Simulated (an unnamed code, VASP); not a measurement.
# InP (InP(110)) in two plane-wave programs

Wanted: the spread between two codes on one cell, functional and k mesh. The cell is taken from a series of runs on this material, whose earlier steps may have relaxed, scaled, displaced or heated it; both programs get it as it stands.

Calculated with the unnamed code; plane waves, with VASP 6.6.1 beside it; single point at PBE.

## (1) Set-up

The cell holds 18 atoms: 9 In and 9 P. Cell: a = 4.327 Å, b = 6.119 Å, c = 32.756 Å, α = 90.0°, β = 90.0°, γ = 90.0°. It derives from InP. As first built, before any earlier steps moved the atoms (in the runner's words): 9 layers, strained by +2 % in the plane. Vacuum lies along c.

## (2) VASP: single point, PBE

A single point gives forces, pressure and levels at one fixed geometry, so differences don't come from the geometry; what else differs is listed under the comparison.

Lines of VASP's logs that name or quote its potential files are left out.

INCAR reads:

```
SYSTEM = InP
PREC = Accurate
ENCUT = 520
EDIFF = 1E-06
NELM = 100
ISMEAR = 0
SIGMA = 0.03
LREAL = .FALSE.
ALGO = Normal
GGA = PE
NBANDS = 100
LORBIT = 11
LWAVE = .FALSE.
LCHARG = .FALSE.
KPAR = 2
NCORE = 2
ISIF = 0
LDIPOL = .TRUE.
IDIPOL = 3
DIPOL = 0.5 0.5 0.5
LVHAR = .TRUE.
```

POSCAR reads:

```
InP
1.0
    4.3266191100      0.0000000000      0.0000000000
    0.0000000000      6.1187634300      0.0000000000
    0.0000000000      0.0000000000     32.7561575400
In P
9 9
Direct
    0.0000000000      0.0575462800      0.2584051200
    0.5000000000      0.4886926900      0.3048025800
    0.0000000000      0.9934687800      0.3729498800
    0.5000000000      0.4932698500      0.4353346600
    0.0000000000      0.9969137300      0.5000000000
    0.5000000000      0.4932698500      0.5646653400
    0.0000000000      0.9934687800      0.6270501200
    0.5000000000      0.4886926900      0.6951974200
    0.0000000000      0.0575462800      0.7415948800
    0.0000000000      0.7335564800      0.3086709300
    0.5000000000      0.2592744900      0.2376046100
    0.0000000000      0.7387888700      0.4363765800
    0.5000000000      0.2408617600      0.3709932100
    0.0000000000      0.7387888700      0.5636234200
    0.5000000000      0.2421678600      0.5000000000
    0.0000000000      0.7335564800      0.6913290700
    0.5000000000      0.2408617600      0.6290067900
    0.5000000000      0.2592744900      0.7623953900
```

KPOINTS reads:

```
Automatic mesh
0
Gamma
6 4 1
0 0 0
```

The projector-augmented-wave data sets are In_d_GW and P_GW (PBE family, release 64).

On the command line:

```console
$ mpirun -np 4 vasp_std
```

Numbers of over 12 decimals in the logs are rounded to 6 here.

The program printed:

```text
[banner, memory and clock lines left out]
running    4 mpi-ranks, on    1 nodes
 distrk:  each k-point on    2 cores,    2 groups
 distr:  one band on    2 cores,    1 groups

 POSCAR found type information on POSCAR InP
 POSCAR found :  2 types and      18 ions
|                                                                             |
|               ----> ADVICE to this user running VASP <----                  |
|                                                                             |
|     You have a (more or less) 'large supercell' and for larger cells it     |
|     might be more efficient to use real-space projection operators.         |
|     Therefore, try LREAL= Auto in the INCAR file.                           |
|     Mind: For very accurate calculation, you might also keep the            |
|     reciprocal projection scheme (i.e. LREAL=.FALSE.).                      |
|                                                                             |

 LDA part: xc-table for (Slater+PW92), standard interpolation
 POSCAR, INCAR and KPOINTS ok, starting setup
 FFT: planning ... GRIDC
 FFT: planning ... GRID_SOFT
 FFT: planning ... GRID
 WAVECAR not read
 entering main loop
       N       E                     dE             d eps       ncg     rms          rms(c)
DAV:   1     0.305467189131E+04    0.30547E+04   -0.46400E+04  3288   0.486E+03
DAV:   2     0.148901588377E+04   -0.15657E+04   -0.14415E+04  2752   0.152E+03
DAV:   3     0.468506537445E+03   -0.10205E+04   -0.97281E+03  3996   0.887E+02
DAV:   4     0.103057005601E+03   -0.36545E+03   -0.34612E+03  3960   0.917E+02
DAV:   5    -0.428433365086E+02   -0.14590E+03   -0.14238E+03  4628   0.509E+02    0.404E+01
DAV:   6    -0.709171955307E+02   -0.28074E+02   -0.29161E+02  4672   0.223E+02    0.775E+00
DAV:   7    -0.733156799361E+02   -0.23985E+01   -0.38680E+01  4800   0.666E+01    0.616E+00
DAV:   8    -0.736009087384E+02   -0.28523E+00   -0.63817E+00  4800   0.254E+01    0.545E+00
DAV:   9    -0.736216339741E+02   -0.20725E-01   -0.12008E+00  4800   0.107E+01    0.355E+00
DAV:  10    -0.735460361493E+02    0.75598E-01   -0.78216E-01  4800   0.725E+00    0.479E+00
DAV:  11    -0.735585263444E+02   -0.12490E-01   -0.13832E-01  4800   0.450E+00    0.273E+00
DAV:  12    -0.735604217430E+02   -0.18954E-02   -0.19263E-02  4800   0.115E+00    0.253E+00
DAV:  13    -0.735674491518E+02   -0.70274E-02   -0.14352E-02  4784   0.134E+00    0.362E+00
DAV:  14    -0.735607113499E+02    0.67378E-02   -0.56115E-02  4224   0.308E+00    0.190E-01
[...]
DAV:  27    -0.735613719010E+02   -0.17061E-04   -0.79527E-06  2520   0.269E-02    0.808E-03
DAV:  28    -0.735613784917E+02   -0.65907E-05   -0.78255E-07  1824   0.262E-02    0.124E-02
DAV:  29    -0.735613911126E+02   -0.12621E-04   -0.14990E-06  2016   0.240E-02    0.103E-02
DAV:  30    -0.735613954163E+02   -0.43037E-05   -0.52759E-07  1848   0.216E-02    0.985E-03
DAV:  31    -0.735613983122E+02   -0.28959E-05   -0.56025E-07  1792   0.171E-02    0.594E-03
DAV:  32    -0.735614009285E+02   -0.26163E-05   -0.51701E-07  1872   0.144E-02    0.222E-03
DAV:  33    -0.735614021697E+02   -0.12412E-05   -0.41130E-07  1704   0.196E-02    0.181E-03
DAV:  34    -0.735614025410E+02   -0.37128E-06   -0.51539E-07  1648   0.114E-02
   1 F= -.73561403E+02 E0= -.73561403E+02  d E =-.329696E-19
```

From OUTCAR (step 2):

```text
ion  position               nearest neighbor table
   1  0.000  0.058  0.258-  10 2.58  11 2.58  11 2.58
   2  0.500  0.489  0.305-  11 2.61  10 2.63  10 2.63  13 2.65
   3  0.000  0.993  0.373-  12 2.60  10 2.64  13 2.64  13 2.64
   4  0.500  0.493  0.435-  13 2.61  15 2.62  12 2.63  12 2.63
   5  0.000  0.997  0.500-  12 2.61  14 2.61  15 2.63  15 2.63
   6  0.500  0.493  0.565-  17 2.61  15 2.62  14 2.63  14 2.63
   7  0.000  0.993  0.627-  14 2.60  16 2.64  17 2.64  17 2.64
   8  0.500  0.489  0.695-  18 2.61  16 2.63  16 2.63  17 2.65
   9  0.000  0.058  0.742-  16 2.58  18 2.58  18 2.58
  10  0.000  0.734  0.309-   1 2.58   2 2.63   2 2.63   3 2.64
  11  0.500  0.259  0.238-   1 2.58   1 2.58   2 2.61
  12  0.000  0.739  0.436-   3 2.60   5 2.61   4 2.63   4 2.63
  13  0.500  0.241  0.371-   4 2.61   3 2.64   3 2.64   2 2.65
  14  0.000  0.739  0.564-   7 2.60   5 2.61   6 2.63   6 2.63
  15  0.500  0.242  0.500-   4 2.62   6 2.62   5 2.63   5 2.63
  16  0.000  0.734  0.691-   9 2.58   8 2.63   8 2.63   7 2.64
  17  0.500  0.241  0.629-   6 2.61   7 2.64   7 2.64   8 2.65
  18  0.500  0.259  0.762-   9 2.58   9 2.58   8 2.61

  LATTYP: Found a simple orthorhombic cell.
 ALAT       =     4.3266191100
 B/A-ratio  =     1.4142135636
 C/A-ratio  =     7.5708438176

 Subroutine GETGRP returns: Found  4 space group operations
 (whereof  4 operations were pure point group operations)

The static configuration has the point symmetry C_2v.

 Found     12 irreducible k-points:

   k-points           NKPTS =     12   k-points in BZ     NKDIM =     12   number of bands    NBANDS=    100

   dimension x,y,z NGX =    32 NGY =   48 NGZ =  250
   dimension x,y,z NGXF=    64 NGYF=   96 NGZF=  500

   ENCUT  =  520.0 eV  38.22 Ry    6.18 a.u.   8.04 11.38 60.90*2*pi/ulx,y,z

   NELECT =     162.0000    total number of electrons

 k-points in reciprocal lattice and weights: Automatic mesh
   0.00000000  0.00000000  0.00000000       0.042
   0.16666667  0.00000000  0.00000000       0.083
   0.33333333  0.00000000  0.00000000       0.083
   0.50000000  0.00000000  0.00000000       0.042
   0.00000000  0.25000000  0.00000000       0.083
   0.16666667  0.25000000  0.00000000       0.167
   0.33333333  0.25000000  0.00000000       0.167
   0.50000000  0.25000000  0.00000000       0.083
   0.00000000  0.50000000  0.00000000       0.042
   0.16666667  0.50000000  0.00000000       0.083
   0.33333333  0.50000000  0.00000000       0.083
   0.50000000  0.50000000  0.00000000       0.042

 dipolmoment           0.000000      0.000000      0.000000 electrons x Angstroem

 average (electrostatic) potential at core
       1 -78.7581       2 -78.5527       3 -78.6146       4 -78.5977       5 -78.6059
       6 -78.5977       7 -78.6146       8 -78.5527       9 -78.7581      10 -79.4864
      11 -79.1824      12 -79.4677      13 -79.4266      14 -79.4677      15 -79.4504
      16 -79.4864      17 -79.4266      18 -79.1824

 E-fermi :  -0.3585

 k-point     1 :       0.0000    0.0000    0.0000
  band No.  band energies     occupation
    ...
     77      -0.7673      2.00000
     78      -0.6348      2.00000
     79      -0.6091      2.00000
     80      -0.5563      2.00000
     81      -0.5425      2.00000
     82       0.1704      0.00000
     83       0.7913      0.00000
     84       1.2405      0.00000
     85       1.3902      0.00000
     86       1.4455      0.00000
    ...

 k-point     2 :       0.1667    0.0000    0.0000
  band No.  band energies     occupation
    ...
     77      -1.3646      2.00000
     78      -1.1412      2.00000
     79      -1.0650      2.00000
     80      -0.8511      2.00000
     81      -0.6187      2.00000
     82       1.1944      0.00000
     83       1.5621      0.00000
     84       1.8064      0.00000
     85       1.9878      0.00000
     86       1.9982      0.00000
    ...

 k-point     3 :       0.3333    0.0000    0.0000
  band No.  band energies     occupation
    ...
     77      -1.7728      2.00000
     78      -1.6749      2.00000
     79      -1.3739      2.00000
     80      -1.0858      2.00000
     81      -0.8307      2.00000
     82       1.2478      0.00000
     83       1.3245      0.00000
     84       1.8294      0.00000
     85       1.9274      0.00000
     86       2.0290      0.00000
    ...

  energy-cutoff  :      520.00
  volume of cell :      867.17
      direct lattice vectors                 reciprocal lattice vectors
     4.326619110  0.000000000  0.000000000     0.231127348  0.000000000  0.000000000
     0.000000000  6.118763430  0.000000000     0.000000000  0.163431715  0.000000000
     0.000000000  0.000000000 32.756157540     0.000000000  0.000000000  0.030528611

 POSITION                                       TOTAL-FORCE (eV/Angst)
 -----------------------------------------------------------------------------------
      0.00000      0.35211      8.46436        -0.000000      0.022376      0.014193
      2.16331      2.99019      9.98416        -0.000000      0.020477      0.026607
      0.00000      6.07880     12.21641        -0.000000     -0.013824      0.000206
      2.16331      3.01820     14.25989         0.000000     -0.020095      0.002667
      0.00000      6.09988     16.37808        -0.000000     -0.041982      0.000000
      2.16331      3.01820     18.49627         0.000000     -0.020095     -0.002667
      0.00000      6.07880     20.53975        -0.000000     -0.013824     -0.000206
      2.16331      2.99019     22.77200        -0.000000      0.020477     -0.026607
      0.00000      0.35211     24.29180        -0.000000      0.022376     -0.014193
      0.00000      4.48846     10.11087        -0.000000      0.038338     -0.032356
      2.16331      1.58644      7.78301        -0.000000     -0.045720      0.155084
      0.00000      4.52047     14.29402        -0.000000      0.021244      0.005607
      2.16331      1.47378     12.15231        -0.000000      0.005771      0.025359
      0.00000      4.52047     18.46214        -0.000000      0.021244     -0.005607
      2.16331      1.48177     16.37808        -0.000000     -0.015153      0.000000
      0.00000      4.48846     22.64528        -0.000000      0.038338      0.032356
      2.16331      1.47378     20.60385        -0.000000      0.005771     -0.025359
      2.16331      1.58644     24.97314        -0.000000     -0.045720     -0.155084
 -----------------------------------------------------------------------------------
    total drift:                                0.000000     -0.000369      0.000001

  FREE ENERGIE OF THE ION-ELECTRON SYSTEM (eV)
  ---------------------------------------------------
  free  energy   TOTEN  =       -73.5614025410 eV

  energy  without entropy=      -73.5614025410  energy(sigma->0) =      -73.56140254

 vacuum level on the upper side and lower side of the slab         4.756         4.756

 total charge
# of ion       s       p       d       f       tot
--------------------------------------------------
    1        0.861   0.550   9.885   0.013  11.310
    2        0.784   0.613   9.902   0.015  11.315
    3        0.785   0.615   9.900   0.015  11.316
    4        0.785   0.615   9.902   0.015  11.316
    5        0.785   0.616   9.902   0.015  11.317
    6        0.785   0.615   9.902   0.015  11.316
    7        0.785   0.615   9.900   0.015  11.316
    8        0.784   0.613   9.902   0.015  11.315
    9        0.861   0.550   9.885   0.013  11.310
   10        1.151   1.628   0.026   0.000   2.805
   11        1.198   1.547   0.025   0.000   2.771
   12        1.147   1.633   0.026   0.000   2.806
   13        1.150   1.624   0.025   0.000   2.799
   14        1.147   1.633   0.026   0.000   2.806
   15        1.147   1.631   0.025   0.000   2.804
   16        1.151   1.628   0.026   0.000   2.805
   17        1.150   1.624   0.025   0.000   2.799
   18        1.198   1.547   0.025   0.000   2.771
--------------------------------------------------
tot         17.656  19.899  89.308   0.133 126.996

[... 3 further parts left out ...]
```

(Continued in part 2 of 2.)

[Lines on the potential files, build, host, timing and source positions are cut from VASP's logs without a mark.]

[Logs are printed without paths, hosts, clocks, repeated set-up lines and the standing remarks that a program may print on its own settings, such as how far it seeks lower states.]

[Hosts, paths, dates, database ids (printed as entryN), source tags and the programs' standing remarks are cut or masked in the printed files.]
